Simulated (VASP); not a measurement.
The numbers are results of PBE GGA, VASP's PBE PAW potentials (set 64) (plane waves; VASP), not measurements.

VASP ran on this input.

### POSCAR
```
I
1.0
  2.3950000000  -3.6350000000   0.0000000000
  2.3950000000   3.6350000000   0.0000000000
  0.0000000000   0.0000000000   9.7900000000
I
4
Direct
  0.8427600000   0.8386630000   0.8850020000
  0.6633590000   0.6602970000   0.3820250000
  0.3442770000   0.3501650000   0.6162250000
  0.1496040000   0.1508750000   0.1167470000
```

### KPOINTS
```
Automatic mesh
0
Gamma
5 5 2
0 0 0
```

### INCAR
```
ISIF = 2
ISMEAR = 0
GGA = PE   ! PBE
LWAVE = .False.
PREC = Accurate
LMAXMIX = 4   ! l cut-off of mixed one-centre charges
SIGMA = 0.05   ! width (eV)
ALGO = Normal   ! blocked Davidson
LCHARG = .False.
SYSTEM = I
ENCUT = 300   ! plane-wave cut-off (eV)
LASPH = .True.   ! aspherical one-centre terms
EDIFF = 1E-6
LREAL = .False.   ! projection in real space or not
NELM = 100
```

POTCAR, in this order: I (PBE.64 set). Program: vasp_std.

Output

File OSZICAR:
```
       N       E                     dE             d eps       ncg     rms          rms(c)
DAV:   1     0.132135866601E+03    0.13214E+03   -0.77106E+03   936   0.795E+02
DAV:   2     0.303053600776E+01   -0.12911E+03   -0.12735E+03  1350   0.157E+02
DAV:   3    -0.596479126613E+01   -0.89953E+01   -0.89814E+01  1084   0.501E+01
DAV:   4    -0.616649615310E+01   -0.20170E+00   -0.20168E+00  1328   0.909E+00
DAV:   5    -0.616898842909E+01   -0.24923E-02   -0.24922E-02  1064   0.839E-01    0.932E+00
DAV:   6    -0.599465510461E+01    0.17433E+00   -0.16171E-01  1016   0.210E+00    0.629E+00
DAV:   7    -0.594574597775E+01    0.48909E-01   -0.39696E-01   994   0.329E+00    0.602E-01
DAV:   8    -0.593638148406E+01    0.93645E-02   -0.53826E-02   984   0.128E+00    0.370E-01
DAV:   9    -0.593648015421E+01   -0.98670E-04   -0.12714E-03  1018   0.236E-01    0.123E-01
DAV:  10    -0.593655488451E+01   -0.74730E-04   -0.11778E-04  1100   0.716E-02    0.335E-02
DAV:  11    -0.593656295003E+01   -0.80655E-05   -0.10725E-05  1110   0.202E-02    0.809E-03
DAV:  12    -0.593656517929E+01   -0.22293E-05   -0.18972E-06   582   0.885E-03    0.862E-03
DAV:  13    -0.593656555065E+01   -0.37136E-06   -0.45562E-07   558   0.427E-03
   1 F= -.59365656E+01 E0= -.59365656E+01  d E =-.152436E-15
```

OUTCAR:
```
------------------------ aborting loop because EDIFF is reached ----------------------------------------
  FORCE on cell =-STRESS in cart. coord.  units (eV):
  Direction    XX          YY          ZZ          XY          YZ          ZX
  --------------------------------------------------------------------------------------
  Total        0.6643969      1.3539040      1.0898790      0.0040898      0.0114358      0.3622752
  in kB        6.2447573     12.7255288     10.2439218      0.0384405      0.1074866      3.4050740
  external PRESSURE =       9.7380693 kB  Pullay stress =       0.0000000 kB
  volume of cell :      170.46
      direct lattice vectors                 reciprocal lattice vectors
     2.395000000 -3.635000000  0.000000000     0.208768267 -0.137551582  0.000000000
     2.395000000  3.635000000  0.000000000     0.208768267  0.137551582  0.000000000
     0.000000000  0.000000000  9.790000000     0.000000000  0.000000000  0.102145046
 POSITION                                       TOTAL-FORCE (eV/Angst)
 -----------------------------------------------------------------------------------
      4.02701     -0.01489      8.66417        -0.248009      0.016172     -0.557477
      3.17016     -0.01113      3.74002         0.084294      0.017368     -0.306019
      1.66319      0.02140      6.03284        -0.063461     -0.021430      0.323131
      0.71965      0.00462      1.14295         0.227177     -0.012109      0.540365
 -----------------------------------------------------------------------------------
    total drift:                               -0.000146      0.000141     -0.000074
  FREE ENERGIE OF THE ION-ELECTRON SYSTEM (eV)
  ---------------------------------------------------
  free  energy   TOTEN  =        -5.9365655506 eV

  energy  without entropy=       -5.9365655506  energy(sigma->0) =       -5.93656555
```
(Selected blocks of OUTCAR.)

File OUTCAR:
```
 val. band max:        2.4659337455   @ k =   0.0000   0.0000   0.0000

 cond. band min:       3.7143367918   @ k =  -0.4000   0.4000   0.0000


 Fermi energy:         2.7349613351

 k-point     1 :       0.0000    0.0000    0.0000
  band No.  band energies     occupation
      1     -10.9640      2.00000
      2     -10.4469      2.00000
      3      -9.0596      2.00000
      4      -8.0967      2.00000
      5      -1.9122      2.00000
      6      -0.6129      2.00000
      7       0.7680      2.00000
      8       0.8840      2.00000
      9       1.3149      2.00000
     10       1.3414      2.00000
     11       1.4881      2.00000
     12       1.8864      2.00000
     13       2.3933      2.00000
     14       2.4659      2.00000
     15       3.8182      0.00000
     16       4.5785      0.00000
     17       7.7211      0.00000
     18       7.8617      0.00000

 k-point     2 :       0.2000    0.0000    0.0000
  band No.  band energies     occupation
      1     -10.8414      2.00000
      2     -10.3978      2.00000
      3      -8.9691      2.00000
      4      -8.2002      2.00000
      5      -1.9063      2.00000
      6      -0.9341      2.00000
      7       0.1229      2.00000
      8       0.2543      2.00000
      9       1.0406      2.00000
     10       1.1968      2.00000
     11       1.8728      2.00000
     12       2.1347      2.00000
     13       2.2164      2.00000
     14       2.2851      2.00000
     15       3.8430      0.00000
     16       4.4215      0.00000
     17       8.3574      0.00000
     18       8.5169      0.00000

 k-point     3 :       0.0000    0.2000    0.0000
  band No.  band energies     occupation
      1     -10.8412      2.00000
      2     -10.3986      2.00000
      3      -8.9689      2.00000
      4      -8.1997      2.00000
      5      -1.9062      2.00000
      6      -0.9328      2.00000
      7       0.1187      2.00000
      8       0.2602      2.00000
      9       1.0375      2.00000
...
```

Unless said otherwise, spin-orbit coupling is left out, though it shifts the bands of the heavy elements here.

The structure is a typed I crystal. The cell was not relaxed at this level, atoms are displaced from their ideal sites.
